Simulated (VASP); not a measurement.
Input of a VASP 6.6.1 run:

INCAR

```
ALGO     = Normal         # electronic algorithm
EDIFF    = 1E-6           # SCF threshold, eV
ENCUT    = 520            # plane-wave cutoff, eV
GGA      = PS             # functional
ISIF     = 2              # what is computed and relaxed
ISMEAR   = -1             # smearing method
LASPH    = True           # aspherical terms in the spheres
LCHARG   = False          # write CHGCAR
LREAL    = False          # projectors in reciprocal space
LWAVE    = False          # write WAVECAR
NBANDS   = 8              # bands
NELM     = 80             # most SCF steps
PREC     = Accurate       # precision mode
SIGMA    = 0.05           # smearing width, eV
```

Contents of KPOINTS:

```
k-points
0
Gamma
  12 12 12
```

POSCAR

```
Li
1.0
   -1.7161670000      1.7161670000      1.7161670000
    1.7161670000     -1.7161670000      1.7161670000
    1.7161670000      1.7161670000     -1.7161670000
Li
1
Direct
    0.0000000000      0.0000000000      0.0000000000
```

Potentials or basis: VASP PAW PBE potentials, release 64 (Li_sv).

The run is started by

```bash
$ cat potpaw_PBE.64/Li_sv/POTCAR > POTCAR
$ mpirun -np 1 vasp_std > vasp.out
```

(1) Predict the band gap on the k mesh.

Answers

(1) zero (an odd number of electrons rules out a gap without spin polarisation).

The PBEsol single point behind this needed 5.3 s of wall time on one MPI rank of Intel Xeon 6975P-C. The host was shared, so the time is rough.
